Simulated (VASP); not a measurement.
# Cu2F (Immm) in VASP: reference runs

Aim: a first look at Cu2F with PBE, on the cell as given.

Program: VASP 6.6.1. These are calculated values, not measurements. Logs are shortened: lines on timing, memory, paths and dates and some standing lists are left out, and cuts for length are marked.

**1. Starting point**

It takes space group Immm (No. 71, orthorhombic). Conventional cell: a = 2.485 Å, b = 3.541 Å, c = 7.451 Å, α = 90.00°, β = 90.00°, γ = 90.00°. Around Cu (site symmetry mm2) lie 3 Cu at 2.19 to 2.49 Å and 4 F at 2.42 Å. Around F (site symmetry mmm) lie 10 Cu at 2.42 to 2.63 Å and 2 F at 2.49 Å.

The cell was built by a generator and needn't be a form met in nature.

**2. Single point, PBE**

Input file INCAR:

```
SYSTEM = Cu2F
ALGO = Normal
EDIFF = 1E-7
ENCUT = 520
GGA = PE
ISIF = 2
ISMEAR = -1
LASPH = .True.
LCHARG = .True.
LELF = .True.
LREAL = .False.
LVHAR = .True.
LWAVE = .False.
NBANDS = 22
NELM = 100
PREC = Accurate
SIGMA = 0.05
```

Input file KPOINTS:

```
k-points
0
Gamma
  13 13 13
  0 0 0
```

Input file POSCAR:

```
Cu2F
1.0
   -1.2426972300      1.7704366000      3.7253784700
    1.2426972300     -1.7704366000      3.7253784700
    1.2426972300      1.7704366000     -3.7253784700
Cu F
2 1
Direct
    0.3529999900      0.3529999900      0.0000000000
    0.6470000100      0.6470000100      0.0000000000
    0.0000000000      0.0000000000      0.0000000000
```

Potentials or basis: VASP PAW PBE potentials, release 64 (Cu, F).

Run with:

```
> cat potpaw_PBE.64/Cu/POTCAR potpaw_PBE.64/F/POTCAR > POTCAR
> mpirun -np 1 vasp_std > vasp.out
```

OUTCAR:

```text
SYSTEM = Cu2F
   EDIFF = 1E-7
   ENCUT = 520
   GGA = PE
   ISIF = 2
   ISMEAR = -1
   LASPH = .True.
   LREAL = .False.
   NELM = 100
   PREC = Accurate

 ion  position               nearest neighbor table
   1  0.353  0.353  0.000-   2 2.19   2 2.65   2 2.65   2 2.65   2 2.65
   2  0.647  0.647  0.000-   1 2.19   1 2.65   1 2.65   1 2.65   1 2.65
   3  0.000  0.000  0.000-

  LATTYP: Found a body centered orthorhombic cell.
 ALAT       =     2.4853944600
 B/A-ratio  =     1.4246725246
 C/A-ratio  =     2.9978166685

  Lattice vectors:

 A1 = (  -1.2426972300,   1.7704366000,   3.7253784700)
 A2 = (   1.2426972300,  -1.7704366000,   3.7253784700)
 A3 = (   1.2426972300,   1.7704366000,  -3.7253784700)

Analysis of symmetry for initial positions (statically):
=====================================================================
 Subroutine PRICEL returns:
 Original cell was already a primitive cell.

 Routine SETGRP: Setting up the symmetry group for a
 body centered orthorhombic supercell.

 Subroutine GETGRP returns: Found  8 space group operations
 (whereof  8 operations were pure point group operations)
 out of a pool of  8 trial point group operations.

The static configuration has the point symmetry D_2h.

Analysis of symmetry for dynamics (positions and initial velocities):
=====================================================================
 Subroutine PRICEL returns:
 Original cell was already a primitive cell.

 Routine SETGRP: Setting up the symmetry group for a
 body centered orthorhombic supercell.

 Subroutine GETGRP returns: Found  8 space group operations
 (whereof  8 operations were pure point group operations)
 out of a pool of  8 trial point group operations.

The dynamic configuration has the point symmetry D_2h.

 Subroutine INISYM returns: Found  8 space group operations
 (whereof  8 operations are pure point group operations),
 and found     1 'primitive' translations

----------------------------------------------------------------------------------------

                                     Primitive cell

  volume of cell :      32.7851

  direct lattice vectors                    reciprocal lattice vectors
    -1.242697230  1.770436600  3.725378470     0.000000000  0.282416213  0.134214551
     1.242697230 -1.770436600  3.725378470     0.402350619  0.000000000  0.134214551
     1.242697230  1.770436600 -3.725378470     0.402350619  0.282416213  0.000000000

  length of vectors
     4.307805347  4.307805347  4.307805347     0.312685886  0.424145690  0.491573940

  position of ions in fractional coordinates (direct lattice)
     0.352999990  0.352999990  0.000000000
     0.647000010  0.647000010  0.000000000
     0.000000000  0.000000000  0.000000000

  ion indices of the primitive-cell ions
   primitive index   ion index
                 1           1
                 2           2
                 3           3

----------------------------------------------------------------------------------------

 KPOINTS: k-points

Automatic generation of k-mesh.
 Grid dimensions read from file:
 generate k-points for:   13   13   13

 Generating k-lattice:

  Cartesian coordinates                     Fractional coordinates (reciprocal lattice)
     0.000000000  0.021724324  0.010324196     0.076923077 -0.000000000  0.000000000
     0.030950048  0.000000000  0.010324196    -0.000000000  0.076923077  0.000000000
     0.030950048  0.021724324  0.000000000     0.000000000  0.000000000  0.076923077

  Length of vectors
     0.024052760  0.032626592  0.037813380

  Shift w.r.t. Gamma in fractional coordinates (k-lattice)
     0.000000000  0.000000000  0.000000000

 Subroutine IBZKPT returns following result:
 ===========================================

 Found    343 irreducible k-points:

 Following reciprocal coordinates:
            Coordinates               Weight
  0.000000  0.000000  0.000000      1.000000
  0.076923  0.000000 -0.000000      4.000000
  0.153846 -0.000000  0.000000      4.000000
  0.230769 -0.000000  0.000000      4.000000
  0.307692 -0.000000  0.000000      4.000000
  0.384615 -0.000000  0.000000      4.000000
[... 16 lines left out ...]
  0.153846  0.153846  0.000000      8.000000
  0.230769  0.153846  0.000000      8.000000
 [... further k-points ...]
   k-points           NKPTS =    343   k-points in BZ     NKDIM =    343   number of bands    NBANDS=     22
   number of dos      NEDOS =    301   number of ions     NIONS =      3
   total plane-waves  NPLWV =  32768
   dimension x,y,z NGX =    32 NGY =   32 NGZ =   32
   dimension x,y,z NGXF=    64 NGYF=   64 NGZF=   64
   ions per type =               2   1
   NGX,Y,Z   is equivalent  to a cutoff of  12.35, 12.35, 12.35 a.u.
   NGXF,Y,Z  is equivalent  to a cutoff of  24.70, 24.70, 24.70 a.u.
 SYSTEM =  Cu2F
   PREC   = accura    normal or accurate (medium, high low for compatibility)
   ISTART =      0    job   : 0-new  1-cont  2-samecut
   ICHARG =      2    charge: 1-file 2-atom 10-const
   ISPIN  =      1    spin polarized calculation?
   LNONCOLLINEAR =      F non collinear calculations
   LSORBIT =      F    spin-orbit coupling
   LASPH  =      T    aspherical Exc in radial PAW
   ENCUT  =  520.0 eV  38.22 Ry    6.18 a.u.   8.01  8.01  8.01*2*pi/ulx,y,z
   NELM   =    100;   NELMIN=  2; NELMDL= -5     # of ELM steps
   EDIFF  = 0.1E-06   stopping-criterion for ELM
   LREAL  =      F    real-space projection
   EDIFFG = 0.1E-05   stopping-criterion for IOM
   NSW    =      0    number of steps for IOM
   IBRION =     -1    ionic relax: 0-MD 1-quasi-New 2-CG
   NFREE  =      0    steps in history (QN), initial steepest desc. (CG)
   ISIF   =      2    stress and relaxation
   ISYM   =      2    0-nonsym 1-usesym 2-fastsym
   POTIM  = 0.5000    time-step for ionic-motion
   TEBEG  =    0.0;   TEEND  =   0.0 temperature during run
   PSTRESS=    0.0 pullay stress
   NELECT =      29.0000    total number of electrons
   NUPDOWN=      -1.0000    fix difference up-down
   EMIN   =  10.00;   EMAX   =-10.00  energy-range for DOS
   EFERMI =   0.00;   METHOD = LEGACY
   ISMEAR =    -1;   SIGMA  =   0.05  broadening in eV -4-tet -1-fermi 0-gaus
   EFERMI_NEDOS =   21; number of points for ismear=-14 and -15
   IALGO  =     38    algorithm
   IMIX   =      4    mixing-type and parameters
     AMIX     =   0.40;   BMIX     =  1.00
     AMIX_MAG =   1.60;   BMIX_MAG =  1.00
  volume/ion in A,a.u.               =      10.93        73.75
  Fermi-wavevector in a.u.,A,eV,Ry     =   1.571504  2.969712 33.601281  2.469625
  Thomas-Fermi vector in A             =   2.673078
   LORBIT       =      0    0 simple, 1 ext, 2 COOP (PROOUT), +10 PAW based schemes
   GGA     = PE    functional components
   LHFCALC =     F    Hartree Fock is set to
   AEXX    =    0.0000 exact exchange contribution
   IVDW    =     0    specifies the selected vdW correction
   LEPSILON=     F    determine dielectric tensor
   LRPA    =     F    only Hartree local field effects (RPA)
 non-spin polarized calculation
  energy-cutoff  :      520.00
  volume of cell :       32.79
 maximum number of plane-waves:       900
   NGX = 15   NGY = 15   NGZ = 15

 number of electron      29.0000016 magnetization

 Free energy of the ion-electron system (eV)
  ---------------------------------------------------
  ext. energy  EPLUGINS =         0.00000000
  ---------------------------------------------------
  free energy    TOTEN  =        -9.77370690 eV

  energy without entropy =       -9.76843915  energy(sigma->0) =       -9.77107302

 E-fermi :   6.0425     XC(G=0): -12.1135

 val. band max:        6.0389347753   @ k =   0.2308   0.3077   0.0000
 cond. band min:       6.0460120068   @ k =   0.0769   0.3077   0.0769
 fundamental gap:      0.0070772315
 Fermi energy:         6.0424562915

 k-point     1 :       0.0000    0.0000    0.0000
  band No.  band energies     occupation
      1     -17.9400      2.00000
      2      -0.2856      2.00000
      3      -0.2671      2.00000
      4       0.1009      2.00000
      5       2.3918      2.00000
      6       2.5179      2.00000
[... 14 lines left out ...]
     21      21.7536      0.00000
     22      24.7268      0.00000

 k-point     2 :       0.0769    0.0000   -0.0000
  band No.  band energies     occupation
      1     -17.9348      2.00000
      2      -0.7135      2.00000
      3      -0.2736      2.00000
      4       0.6350      2.00000
      5       2.3852      2.00000
      6       2.5042      2.00000
[... 14 lines left out ...]
     21      22.1671      0.00000
     22      24.7831      0.00000

 k-point     3 :       0.1538   -0.0000    0.0000
  band No.  band energies     occupation
      1     -17.9200      2.00000
      2      -1.1959      2.00000
      3      -0.2466      2.00000
      4       1.3697      2.00000
      5       2.3695      2.00000
      6       2.4621      2.00000
[... 14 lines left out ...]
     21      23.0396      0.00000
     22      24.9234      0.00000

 k-point     4 :       0.2308   -0.0000    0.0000
  band No.  band energies     occupation
      1     -17.8988      2.00000
      2      -1.5730      2.00000
      3      -0.2036      2.00000
      4       2.0663      2.00000
      5       2.3536      2.00000
      6       2.3815      2.00000
[... 14 lines left out ...]
     21      24.0206      0.00000
     22      25.0628      0.00000

 k-point     5 :       0.3077   -0.0000    0.0000
  band No.  band energies     occupation
      1     -17.8760      2.00000
      2      -1.8412      2.00000
      3      -0.1494      2.00000
      4       2.2469      2.00000
      5       2.3443      2.00000
      6       2.4172      2.00000
[... 14 lines left out ...]
     21      24.7196      0.00000
     22      25.1054      0.00000

 k-point     6 :       0.3846   -0.0000    0.0000
  band No.  band energies     occupation
      1     -17.8571      2.00000
      2      -2.0091      2.00000
      3      -0.0952      2.00000
      4       2.0875      2.00000
      5       2.3424      2.00000
      6       2.4571      2.00000
[... 14 lines left out ...]
     21      24.6480      0.00000
     22      25.0534      0.00000

 k-point     7 :       0.4615   -0.0000    0.0000
  band No.  band energies     occupation
      1     -17.8465      2.00000
      2      -2.0887      2.00000
      3      -0.0592      2.00000
      4       1.9767      2.00000
      5       2.3437      2.00000
      6       2.4559      2.00000
[... 324 lines left out ...]
      6       2.5918      2.00000
[... 14 lines left out ...]
     21      21.9380      0.00000
     22      22.9951      0.00000

 k-point    21 :      -0.0000    0.1538    0.0000
  band No.  band energies     occupation
      1     -17.8087      2.00000
      2      -0.3653      2.00000
      3      -0.1515      2.00000
      4       0.5614      2.00000
      5       2.0412      2.00000
      6       2.8182      2.00000
[... 14 lines left out ...]
     21      20.2329      0.00000
     22      21.1585      0.00000

 k-point    22 :       0.0769    0.1538    0.0000
  band No.  band energies     occupation
      1     -17.8023      2.00000
      2      -0.6610      2.00000
      3      -0.1534      2.00000
      4       0.8914      2.00000
      5       2.1322      2.00000
      6       2.8030      2.00000
[... 14 lines left out ...]
     21      20.2121      0.00000
     22      21.5729      0.00000

 k-point    23 :       0.1538    0.1538    0.0000
  band No.  band energies     occupation
      1     -17.7878      2.00000
      2      -0.9854      2.00000
      3      -0.1722      2.00000
      4       1.2112      2.00000
      5       2.3731      2.00000
      6       2.7364      2.00000
[... 14 lines left out ...]
     21      20.5358      0.00000
     22      22.2214      0.00000

 k-point    24 :       0.2308    0.1538    0.0000
  band No.  band energies     occupation
      1     -17.7689      2.00000
      2      -1.2622      2.00000
      3      -0.1757      2.00000
      4       1.3924      2.00000
      5       2.5960      2.00000
      6       2.6106      2.00000
[... 14 lines left out ...]
     21      21.4770      0.00000
     22      22.9772      0.00000

 [... further k-points ...]
[... 5 lines left out ...]
  --------------------------------------------------------------------------------------
  -------------------------------------------------------------------------------------
  Total        2.1671812     -0.2468489      5.0079682     -0.0000000      0.0000000      0.0000000
  in kB      105.9082276    -12.0632891    244.7349787     -0.0000000      0.0000000      0.0000000
  external PRESSURE =     112.8599724 kB  Pullay stress =       0.0000000 kB

 VOLUME and BASIS-vectors are now :
 -----------------------------------------------------------------------------
  energy-cutoff  :      520.00
  volume of cell :       32.79
      direct lattice vectors                 reciprocal lattice vectors
    -1.242697230  1.770436600  3.725378470     0.000000000  0.282416213  0.134214551
     1.242697230 -1.770436600  3.725378470     0.402350619  0.000000000  0.134214551
     1.242697230  1.770436600 -3.725378470     0.402350619  0.282416213  0.000000000

 POSITION                                       TOTAL-FORCE (eV/Angst)
 -----------------------------------------------------------------------------------
      0.00000      0.00000      2.63012         0.000000      0.000000     -2.263971
      0.00000      0.00000      4.82064         0.000000     -0.000000      2.263971
      0.00000      0.00000      0.00000        -0.000000      0.000000      0.000000
 -----------------------------------------------------------------------------------
    total drift:                               -0.000000     -0.000000      0.000000

  FREE ENERGIE OF THE ION-ELECTRON SYSTEM (eV)
  ---------------------------------------------------
  free  energy   TOTEN  =        -9.7737068984 eV

  energy  without entropy=       -9.7684391499  energy(sigma->0) =       -9.77107302
```

Run time: 3 min. Hardware: 1 thread of Intel Xeon Platinum 8488C (Sapphire Rapids), shared host; peak memory 0.34 GiB.

What came out:

```
Free energy            : -9.7737 eV
Pressure               : 11.3 GPa
Largest force          : 2.264 eV/Å
Band gap on the k mesh : none (metal or under the smearing width)
```

Forces on the atoms (eV/Å):
```
Cu   0.000  0.000 -2.264
Cu   0.000  0.000  2.264
F    0.000  0.000  0.000
```

Stress tensor (GPa, compression positive):
```
10.59  0.00  0.00
 0.00 -1.21  0.00
 0.00  0.00 24.47
```

Caveat: an odd number of electrons without spin polarisation forces a metal; a magnetic or distorted state may lie lower; the run has no spin polarisation; semilocal functionals often make such compounds metallic where correlation or magnetic order opens a gap, which also shifts bond lengths.
